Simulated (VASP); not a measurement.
All values below come from revPBE GGA, VASP's PBE PAW potentials (set 64) (plane waves; VASP 6.6.1).

VASP ran on this input.

File KPOINTS:
```
Automatic mesh
0
Gamma
10 10 10
0 0 0
```

### INCAR
```
! general
SYSTEM =Yb
PREC   =Accurate
ENCUT  =520   ! plane-wave cut-off (eV)
LREAL  =.False.
LASPH  =.True.   ! aspherical one-centre terms

! electronic loop
EDIFF  =1E-6   ! SCF stop (eV)
NELM   =100
ALGO   =Normal   ! blocked Davidson
LMAXMIX=6   ! l cut-off of mixed one-centre charges

! smearing
ISMEAR =1   ! Methfessel-Paxton
SIGMA  =0.1   ! width (eV)

! functional
GGA    =RE

! ions
IBRION =2   ! conjugate gradients
NSW    =60
ISIF   =3   ! ions, shape and volume
EDIFFG =-0.01   ! ionic stop

! output
LWAVE  =.False.
LCHARG =.False.
```

POSCAR:
```
Yb
1
   -0.0000000000     2.7695519064     2.7695519064
    2.7695519064    -0.0000000000     2.7695519064
    2.7695519064     2.7695519064    -0.0000000000
Yb
1
Direct
  0.0000000000   0.0000000000   0.0000000000
```

POTCAR, in this order: Yb_2 (PBE.64 set). Program: vasp_std.

The run wrote:

### OSZICAR
```
       N       E                     dE             d eps       ncg     rms          rms(c)
DAV:   1     0.328843928382E+01    0.32884E+01   -0.43134E+03   784   0.855E+02
DAV:   2    -0.120526644682E+01   -0.44937E+01   -0.44766E+01  1008   0.508E+01
DAV:   3    -0.123731056553E+01   -0.32044E-01   -0.32012E-01  1048   0.467E+00
DAV:   4    -0.123739253126E+01   -0.81966E-04   -0.81966E-04  1104   0.187E-01
DAV:   5    -0.123739258444E+01   -0.53177E-07   -0.53073E-07   976   0.464E-03    0.747E+00
DAV:   6    -0.124797181900E+01   -0.10579E-01   -0.19015E-03   920   0.407E-01    0.448E+00
DAV:   7    -0.125446669609E+01   -0.64949E-02   -0.41940E-03   904   0.652E-01    0.605E-02
DAV:   8    -0.125453765536E+01   -0.70959E-04   -0.89977E-05   832   0.994E-02    0.172E-02
DAV:   9    -0.125454506665E+01   -0.74113E-05   -0.89791E-06  1040   0.326E-02    0.344E-03
DAV:  10    -0.125454402915E+01    0.10375E-05   -0.23757E-06   832   0.124E-02    0.268E-03
DAV:  11    -0.125454410470E+01   -0.75553E-07   -0.53095E-08   408   0.224E-03
   1 F= -.12545441E+01 E0= -.12541770E+01  d E =-.125454E+01
```

**OUTCAR**
```
------------------------ aborting loop because EDIFF is reached ----------------------------------------
  FORCE on cell =-STRESS in cart. coord.  units (eV):
  Direction    XX          YY          ZZ          XY          YZ          ZX
  --------------------------------------------------------------------------------------
  Total       -0.0027615     -0.0027615     -0.0027615      0.0000000      0.0000000     -0.0000000
  in kB       -0.1041362     -0.1041362     -0.1041362      0.0000000      0.0000000     -0.0000000
  external PRESSURE =      -0.1041362 kB  Pullay stress =       0.0000000 kB
  volume of cell :       42.49
      direct lattice vectors                 reciprocal lattice vectors
     0.000000000  2.769551906  2.769551906    -0.180534620  0.180534620  0.180534620
     2.769551906  0.000000000  2.769551906     0.180534620 -0.180534620  0.180534620
     2.769551906  2.769551906  0.000000000     0.180534620  0.180534620 -0.180534620
 POSITION                                       TOTAL-FORCE (eV/Angst)
 -----------------------------------------------------------------------------------
      0.00000      0.00000      0.00000         0.000000      0.000000      0.000000
 -----------------------------------------------------------------------------------
    total drift:                               -0.000000     -0.000000     -0.000000
  FREE ENERGIE OF THE ION-ELECTRON SYSTEM (eV)
  ---------------------------------------------------
  free  energy   TOTEN  =        -1.2545441047 eV

  energy  without entropy=       -1.2534427957  energy(sigma->0) =       -1.25417700

 reached required accuracy - stopping structural energy minimisation
```
(Selected blocks of OUTCAR.)

The potential is for divalent Yb, with the full 4f shell frozen in the core, so the 4f levels are missing from the bands. A full shell carries no moment, and the run gives a metal.

The compound is Yb in the fcc structure. It was relaxed first. The start is the result of an earlier pass.
